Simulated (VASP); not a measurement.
```
Fe3Ga
1.0
    3.63577     0.00000     0.00000
    0.00000     3.63577     0.00000
    0.00000     0.00000     3.63577
Ga Fe
1 3
Cartesian
  0.00000   0.00000   0.00000
  0.00000   1.81789   1.71789
  1.81789   0.00000   1.81789
  1.81789   1.81789   0.00000
```

Computed with r2SCAN meta-GGA, VASP's PBE PAW potentials (set 64) (plane waves; VASP). Run with 480 eV cut-off, 8×8×8 Γ-centred mesh, first-order Methfessel-Paxton smearing of 0.10 eV, potentials Ga_d Fe.

The run has a spin-polarised start.

Question: What does the run give for the cell moment, energy per atom (σ→0), pressure, largest force, band gap (on the k-mesh) with the smallest direct gap where there is one?

Answer: 
| Quantity | Value |
|---|---|
| band gap (on the k-mesh) | none (metal, semimetal or under 0.01 eV) |
| cell moment | 7.25 μB |
| energy per atom (σ→0) | -13.750 eV/atom |
| pressure | 1.16 GPa |
| largest force | 1.125 eV/Å |

Question: Give the moment on each site (PAW-sphere projection).

Answer: 
| site | moment (μB) |
|---|---|
| Ga1 | -0.22 |
| Fe2 | 2.54 |
| Fe3 | 2.55 |
| Fe4 | 2.54 |

Total energies compare only between runs with the same potentials, cut-off and functional.

The structure comes from a computed database's GaFe3 entry (Pm-3m); how it stands against other phases isn't given here. This cell was strained or had an atom moved on purpose.
